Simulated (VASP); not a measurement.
# LiIrF5 (a cell with a defect) in VASP: notebook

Runs on LiIrF5 (a cell with a defect). Level: PBE+U. Tasks: single point.

Program: VASP 6.6.1. These are calculated values, not measurements. Logs are shortened: lines on timing, memory, paths and dates and some standing lists are left out, and cuts for length are marked.

## Step 1: The crystal as given

The cell holds a defect, 7 atoms: a = 5.112 Å, b = 5.131 Å, c = 5.480 Å, α = 61.48°, β = 90.40°, γ = 60.73°.

The cell was built by a generator and needn't be a form met in nature.

## Step 2: Single point, PBE+U

Contents of INCAR:

```
SYSTEM = LiIrF5
ALGO = Normal
EDIFF = 1E-6
ENCUT = 520
GGA = PE
ISIF = 2
ISMEAR = -1
LASPH = .True.
LCHARG = .True.
LDAU = .True.
LDAUJ = 0 0 0
LDAUL = -1 2 -1
LDAUPRINT = 1
LDAUTYPE = 2
LDAUU = 0 5 0
LELF = .True.
LMAXMIX = 4
LREAL = .False.
LVHAR = .True.
LWAVE = .False.
NBANDS = 32
NELM = 150
PREC = Accurate
SIGMA = 0.05
```

Contents of KPOINTS:

```
k-points
0
Gamma
  4 4 3
  0 0 0
```

Contents of POSCAR:

```
LiIrF5
1.0
    2.5795800000      4.4135230000     -0.0034800000
   -2.5988240000      4.4246330000      0.0159470000
   -2.6098420000      1.4850370000      4.5837180000
Li Ir F
1 1 5
Direct
    0.4938853340      0.0052517218      0.4556955667
    0.9935438844      0.9650782563      0.0014236107
    0.2559634924      0.1481143112      0.7867492664
    0.6006502241      0.4481104492      0.7738212179
    0.7219292000      0.8696022064      0.2766646568
    0.3777563726      0.5020903717      0.2682121276
    0.0808483155      0.1749801120      0.2033480123
```

Potentials or basis: VASP PAW PBE potentials, release 64 (Li_sv, Ir, F).

Started as:

```
> cat potpaw_PBE.64/Li_sv/POTCAR potpaw_PBE.64/Ir/POTCAR potpaw_PBE.64/F/POTCAR > POTCAR
> mpirun -np 1 vasp_std > vasp.out
```

OUTCAR:

```text
SYSTEM = LiIrF5
   EDIFF = 1E-6
   ENCUT = 520
   GGA = PE
   ISIF = 2
   ISMEAR = -1
   LASPH = .True.
   LREAL = .False.
   NELM = 150
   PREC = Accurate

 ion  position               nearest neighbor table
   1  0.494  0.005  0.456-   5 1.64   6 1.98   7 2.03
   2  0.994  0.965  0.001-   6 1.93   4 1.97   7 2.05   3 2.07   5 2.11
   3  0.256  0.148  0.787-   2 2.07
   4  0.601  0.448  0.774-   2 1.97
   5  0.722  0.870  0.277-   1 1.64   2 2.11
   6  0.378  0.502  0.268-   2 1.93   1 1.98
   7  0.081  0.175  0.203-   1 2.03   2 2.05

  LATTYP: Found a triclinic cell.
 ALAT       =     5.1784523583
 B/A-ratio  =     0.9909185548
 C/A-ratio  =     1.0506688391
 COS(alpha) =     0.0028964880
 COS(beta)  =     0.4683566377
 COS(gamma) =     0.5083095887

  Lattice vectors:

 A1 = (  -5.1784040000,   0.0111100000,   0.0194270000)
 A2 = (  -2.5988240000,   4.4246330000,   0.0159470000)
 A3 = (  -2.5685620000,  -1.4739270000,  -4.5642910000)

Analysis of symmetry for initial positions (statically):
=====================================================================
 Subroutine PRICEL returns:
 Original cell was already a primitive cell.

 Routine SETGRP: Setting up the symmetry group for a
 triclinic supercell.

 Subroutine GETGRP returns: Found  1 space group operations
 (whereof  1 operations were pure point group operations)
 out of a pool of  2 trial point group operations.

The static configuration has the point symmetry C_1 .

Analysis of symmetry for dynamics (positions and initial velocities):
=====================================================================
 Subroutine PRICEL returns:
 Original cell was already a primitive cell.

 Routine SETGRP: Setting up the symmetry group for a
 triclinic supercell.

 Subroutine GETGRP returns: Found  1 space group operations
 (whereof  1 operations were pure point group operations)
 out of a pool of  2 trial point group operations.

The dynamic configuration has the point symmetry C_1 .

 Subroutine INISYM returns: Found  1 space group operations
 (whereof  1 operations are pure point group operations),
 and found     1 'primitive' translations

----------------------------------------------------------------------------------------

                                     Primitive cell

  volume of cell :     104.6207

  direct lattice vectors                    reciprocal lattice vectors
     2.579580000  4.413523000 -0.003480000     0.193628811  0.113463717  0.073486804
    -2.598824000  4.424633000  0.015947000    -0.193417808  0.112931584 -0.146714414
    -2.609842000  1.485037000  4.583718000     0.000819916 -0.000306752  0.218729727

  length of vectors
     5.112086693  5.131424527  5.479697150     0.236149194  0.267748222  0.218731479

  position of ions in fractional coordinates (direct lattice)
     0.493885334  0.005251722  0.455695567
     0.993543884  0.965078256  0.001423611
     0.255963492  0.148114311  0.786749266
     0.600650224  0.448110449  0.773821218
     0.721929200  0.869602206  0.276664657
     0.377756373  0.502090372  0.268212128
     0.080848315  0.174980112  0.203348012

  ion indices of the primitive-cell ions
   primitive index   ion index
                 1           1
                 2           2
                 3           3
                 4           4
                 5           5
                 6           6
                 7           7

----------------------------------------------------------------------------------------

 KPOINTS: k-points

Automatic generation of k-mesh.
 Grid dimensions read from file:
 generate k-points for:    4    4    3

 Generating k-lattice:

  Cartesian coordinates                     Fractional coordinates (reciprocal lattice)
     0.048407203  0.028365929  0.018371701     0.250000000  0.000000000 -0.000000000
    -0.048354452  0.028232896 -0.036678603     0.000000000  0.250000000 -0.000000000
     0.000273305 -0.000102251  0.072909909     0.000000000 -0.000000000  0.333333333

  Length of vectors
     0.059037299  0.066937055  0.072910493

  Shift w.r.t. Gamma in fractional coordinates (k-lattice)
     0.000000000  0.000000000  0.000000000

 Subroutine IBZKPT returns following result:
 ===========================================

 Found     26 irreducible k-points:

 Following reciprocal coordinates:
            Coordinates               Weight
  0.000000  0.000000  0.000000      1.000000
  0.250000  0.000000 -0.000000      2.000000
  0.500000  0.000000 -0.000000      1.000000
  0.000000  0.250000  0.000000      2.000000
  0.250000  0.250000  0.000000      2.000000
  0.500000  0.250000  0.000000      2.000000
[... 16 lines left out ...]
 -0.000000 -0.250000  0.333333      2.000000
  0.250000 -0.250000  0.333333      2.000000
 [... further k-points ...]
   k-points           NKPTS =     26   k-points in BZ     NKDIM =     26   number of bands    NBANDS=     32
   number of dos      NEDOS =    301   number of ions     NIONS =      7
   total plane-waves  NPLWV =  67200
   dimension x,y,z NGX =    40 NGY =   40 NGZ =   42
   dimension x,y,z NGXF=    80 NGYF=   80 NGZF=   84
   ions per type =               1   1   5
   NGX,Y,Z   is equivalent  to a cutoff of  13.01, 12.96, 12.74 a.u.
   NGXF,Y,Z  is equivalent  to a cutoff of  26.02, 25.92, 25.48 a.u.
 SYSTEM =  LiIrF5
   PREC   = accura    normal or accurate (medium, high low for compatibility)
   ISTART =      0    job   : 0-new  1-cont  2-samecut
   ICHARG =      2    charge: 1-file 2-atom 10-const
   ISPIN  =      1    spin polarized calculation?
   LNONCOLLINEAR =      F non collinear calculations
   LSORBIT =      F    spin-orbit coupling
   LASPH  =      T    aspherical Exc in radial PAW
   ENCUT  =  520.0 eV  38.22 Ry    6.18 a.u.   9.51  9.54 10.19*2*pi/ulx,y,z
   NELM   =    150;   NELMIN=  2; NELMDL= -5     # of ELM steps
   EDIFF  = 0.1E-05   stopping-criterion for ELM
   LREAL  =      F    real-space projection
   EDIFFG = 0.1E-04   stopping-criterion for IOM
   NSW    =      0    number of steps for IOM
   IBRION =     -1    ionic relax: 0-MD 1-quasi-New 2-CG
   NFREE  =      0    steps in history (QN), initial steepest desc. (CG)
   ISIF   =      2    stress and relaxation
   ISYM   =      2    0-nonsym 1-usesym 2-fastsym
   POTIM  = 0.5000    time-step for ionic-motion
   TEBEG  =    0.0;   TEEND  =   0.0 temperature during run
   PSTRESS=    0.0 pullay stress
   NELECT =      47.0000    total number of electrons
   NUPDOWN=      -1.0000    fix difference up-down
   EMIN   =  10.00;   EMAX   =-10.00  energy-range for DOS
   EFERMI =   0.00;   METHOD = LEGACY
   ISMEAR =    -1;   SIGMA  =   0.05  broadening in eV -4-tet -1-fermi 0-gaus
   EFERMI_NEDOS =   21; number of points for ismear=-14 and -15
   IALGO  =     38    algorithm
   IMIX   =      4    mixing-type and parameters
     AMIX     =   0.40;   BMIX     =  1.00
     AMIX_MAG =   1.60;   BMIX_MAG =  1.00
  volume/ion in A,a.u.               =      14.95       100.86
  Fermi-wavevector in a.u.,A,eV,Ry     =   1.253819  2.369374 21.389205  1.572062
  Thomas-Fermi vector in A             =   2.387654
   LORBIT       =      0    0 simple, 1 ext, 2 COOP (PROOUT), +10 PAW based schemes
 LDA+U is selected, type is set to LDAUTYPE =  2
   angular momentum for each species LDAUL =    -1    2   -1
   U (eV)           for each species LDAUU =   0.0  5.0  0.0
   J (eV)           for each species LDAUJ =   0.0  0.0  0.0
   GGA     = PE    functional components
   LHFCALC =     F    Hartree Fock is set to
   AEXX    =    0.0000 exact exchange contribution
   IVDW    =     0    specifies the selected vdW correction
   LEPSILON=     F    determine dielectric tensor
   LRPA    =     F    only Hartree local field effects (RPA)
 non-spin polarized calculation
  energy-cutoff  :      520.00
  volume of cell :      104.62
 maximum number of plane-waves:      2837
 NGX is ok and might be reduce to    40
   NGX = 19   NGY = 19   NGZ = 21

atom =   2  type =  2  l = 2

 onsite density matrix

spin component  1

  0.6627  0.2916  0.0406  0.0380 -0.0981
  0.2916  0.5915  0.1180 -0.0034  0.0187
  0.0406  0.1180  0.8453 -0.0751  0.0327
  0.0380 -0.0034 -0.0751  0.5986 -0.2555
 -0.0981  0.0187  0.0327 -0.2555  0.7439

spin component  2

  0.6627  0.2916  0.0406  0.0380 -0.0981
  0.2916  0.5915  0.1180 -0.0034  0.0187
  0.0406  0.1180  0.8453 -0.0751  0.0327
  0.0380 -0.0034 -0.0751  0.5986 -0.2555
 -0.0981  0.0187  0.0327 -0.2555  0.7439

 occupancies and eigenvectors

  o =  0.3087  v =  0.6232 -0.7065  0.1162  0.1722  0.2633  0.0000  0.0000  0.0000  0.0000  0.0000      0.0000  0.0000  0.0000  0.0000  0.0000  0.0000  0.0000  0.0000  0.0000  0.0000
  o =  0.3087  v =  0.0000  0.0000  0.0000  0.0000  0.0000  0.6232 -0.7065  0.1162  0.1722  0.2633      0.0000  0.0000  0.0000  0.0000  0.0000  0.0000  0.0000  0.0000  0.0000  0.0000
  o =  0.4113  v = -0.1892  0.2325  0.0509  0.7897  0.5328  0.0000  0.0000  0.0000  0.0000  0.0000      0.0000  0.0000  0.0000  0.0000  0.0000  0.0000  0.0000  0.0000  0.0000  0.0000
  o =  0.4113  v =  0.0000  0.0000  0.0000  0.0000  0.0000 -0.1892  0.2325  0.0509  0.7897  0.5328      0.0000  0.0000  0.0000  0.0000  0.0000  0.0000  0.0000  0.0000  0.0000  0.0000
  o =  0.7265  v =  0.0000  0.0000  0.0000  0.0000  0.0000  0.4251  0.3454 -0.7205 -0.2049  0.3728      0.0000  0.0000  0.0000  0.0000  0.0000  0.0000  0.0000  0.0000  0.0000  0.0000
  o =  0.7265  v =  0.4251  0.3454 -0.7205 -0.2049  0.3728  0.0000  0.0000  0.0000  0.0000  0.0000      0.0000  0.0000  0.0000  0.0000  0.0000  0.0000  0.0000  0.0000  0.0000  0.0000
  o =  0.9912  v =  0.0000  0.0000  0.0000  0.0000  0.0000 -0.0283  0.1738  0.5431 -0.5210  0.6345      0.0000  0.0000  0.0000  0.0000  0.0000  0.0000  0.0000  0.0000  0.0000  0.0000
  o =  0.9912  v = -0.0283  0.1738  0.5431 -0.5210  0.6345  0.0000  0.0000  0.0000  0.0000  0.0000      0.0000  0.0000  0.0000  0.0000  0.0000  0.0000  0.0000  0.0000  0.0000  0.0000
  o =  1.0044  v =  0.0000  0.0000  0.0000  0.0000  0.0000  0.6279  0.5453  0.4122  0.1822 -0.3245      0.0000  0.0000  0.0000  0.0000  0.0000  0.0000  0.0000  0.0000  0.0000  0.0000
  o =  1.0044  v =  0.6279  0.5453  0.4122  0.1822 -0.3245  0.0000  0.0000  0.0000  0.0000  0.0000      0.0000  0.0000  0.0000  0.0000  0.0000  0.0000  0.0000  0.0000  0.0000  0.0000

 number of electron      47.0000005 magnetization

 Free energy of the ion-electron system (eV)
  ---------------------------------------------------
  ext. energy  EPLUGINS =         0.00000000
  ---------------------------------------------------
  free energy    TOTEN  =       -26.45826625 eV

  energy without entropy =      -26.40362676  energy(sigma->0) =      -26.43094650

 E-fermi :  -1.9042     XC(G=0):  -8.4711

 val. band max:       -1.9086971112   @ k =   0.0000   0.5000   0.3333
 cond. band min:      -1.9018175508   @ k =   0.0000   0.2500   0.0000
 fundamental gap:      0.0068795604
 Fermi energy:        -1.9042388260

 k-point     1 :       0.0000    0.0000    0.0000
  band No.  band energies     occupation
      1     -44.3435      2.00000
      2     -23.7506      2.00000
      3     -23.1501      2.00000
      4     -22.9024      2.00000
      5     -22.8336      2.00000
      6     -22.6034      2.00000
[... 24 lines left out ...]
     31      10.8305      0.00000
     32      11.2757      0.00000

 k-point     2 :       0.2500    0.0000   -0.0000
  band No.  band energies     occupation
      1     -44.3435      2.00000
      2     -23.7046      2.00000
      3     -23.1435      2.00000
      4     -22.9447      2.00000
      5     -22.8426      2.00000
      6     -22.6093      2.00000
[... 24 lines left out ...]
     31      10.3764      0.00000
     32      11.5019      0.00000
[... 733 lines left out ...]
     31      10.4209      0.00000
     32      11.8363      0.00000

 k-point    24 :       0.2500   -0.2500    0.3333
  band No.  band energies     occupation
      1     -44.3434      2.00000
      2     -23.6645      2.00000
      3     -23.1378      2.00000
      4     -22.9386      2.00000
      5     -22.8783      2.00000
      6     -22.6317      2.00000
[... 24 lines left out ...]
     31      10.7600      0.00000
     32      11.8807      0.00000

 [... further k-points ...]

------------------------ aborting loop because EDIFF is reached ----------------------------------------

  FORCE on cell =-STRESS in cart. coord.  units (eV):
  Direction    XX          YY          ZZ          XY          YZ          ZX
  --------------------------------------------------------------------------------------
  -------------------------------------------------------------------------------------
  Total       -3.2276282     -7.1904915     -2.0185498     -0.3428406      1.6952577      1.0433545
  in kB      -49.4283738   -110.1162475    -30.9123691     -5.2503109     25.9614264     15.9780847
  external PRESSURE =     -63.4856635 kB  Pullay stress =       0.0000000 kB

 VOLUME and BASIS-vectors are now :
 -----------------------------------------------------------------------------
  energy-cutoff  :      520.00
  volume of cell :      104.62
      direct lattice vectors                 reciprocal lattice vectors
     2.579580000  4.413523000 -0.003480000     0.193628811  0.113463717  0.073486804
    -2.598824000  4.424633000  0.015947000    -0.193417808  0.112931584 -0.146714414
    -2.609842000  1.485037000  4.583718000     0.000819916 -0.000306752  0.218729727

 POSITION                                       TOTAL-FORCE (eV/Angst)
 -----------------------------------------------------------------------------------
      0.07108      2.87974      2.08714        -1.346131     -0.595125      0.514519
      0.05114      8.65726      0.01846        -3.085932      4.096257      1.965729
     -1.77794      2.95340      3.60771         0.086857     -2.326146      0.073417
     -1.63469      5.78286      3.55203         0.900612      0.007875     -0.137791
     -1.11972      7.44478      1.27951         2.867428      0.947984     -1.694579
     -1.03038      4.28711      1.23610         0.049744     -0.462166     -0.224818
     -0.77689      1.43303      0.93460         0.527422     -1.668679     -0.496477
 -----------------------------------------------------------------------------------
    total drift:                                0.000396      0.000453     -0.001592

  FREE ENERGIE OF THE ION-ELECTRON SYSTEM (eV)
  ---------------------------------------------------
  free  energy   TOTEN  =       -26.4582662497 eV

  energy  without entropy=      -26.4036267595  energy(sigma->0) =      -26.43094650
```

It took 1.9 min on 1 thread of Intel Xeon Platinum 8488C (Sapphire Rapids), shared host; peak memory 0.28 GiB.

What came out:

```
Free energy            : -26.4583 eV
Largest force          : 5.492 eV/Å
Band gap on the k mesh : none (metal or under the smearing width)
```

Forces in eV/Å, atoms in the order of the input:
```
Li  -1.346 -0.595  0.515
Ir  -3.086  4.096  1.966
F    0.087 -2.326  0.073
F    0.901  0.008 -0.138
F    2.867  0.948 -1.695
F    0.050 -0.462 -0.225
F    0.527 -1.669 -0.496
```

Eigenvalues of the final occupation matrices:
```csv
site,spin,trace,eigenvalues
site 2 d,1,3.44,0.31 0.41 0.73 0.99 1.00
site 2 d,2,3.44,0.31 0.41 0.73 0.99 1.00
```

Caveat: the k mesh is coarse (spacing up to 0.46 Å⁻¹), so the values aren't converged; the cutoff is under 1.25 times the usual one of these potentials, so pressure, stress and relaxed cells hold a basis-set (Pulay) error; an odd number of electrons without spin polarisation forces a metal; a magnetic or distorted state may lie lower; U without spin polarisation on a metal has little footing.

[end of part 1 of 2]
